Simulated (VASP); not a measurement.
Here is the system:

```
HgS
1.0
    0.00000     2.92500     2.92500
    2.92500     0.00000     2.92500
    2.92500     2.92500     0.00000
Hg S
1 1
Direct
  0.00000   0.00000   0.00000
  0.25000   0.25000   0.25000
```

Computed with PBE GGA, VASP's PBE PAW potentials (set 64) (plane waves; VASP 6.6.1). Run with 400 eV cut-off, 6×6×6 Γ-centred mesh, Gaussian smearing of 0.050 eV, potentials Hg S.

### Question
Give the stress tensor in GPa (positive for a compressed cell).

### Answer

```
4.69  0.00  0.00
0.00  4.69  0.00
0.00  0.00  4.69
```
The pressure is its mean diagonal, 4.69 GPa.

The compound is HgS in the zinc blende structure, metacinnabar; cinnabar is the stable form. The cell was not relaxed at this level. The k-mesh is coarse (spacing up to 0.31 per Å, 2π included), so the numbers may not be converged in it.
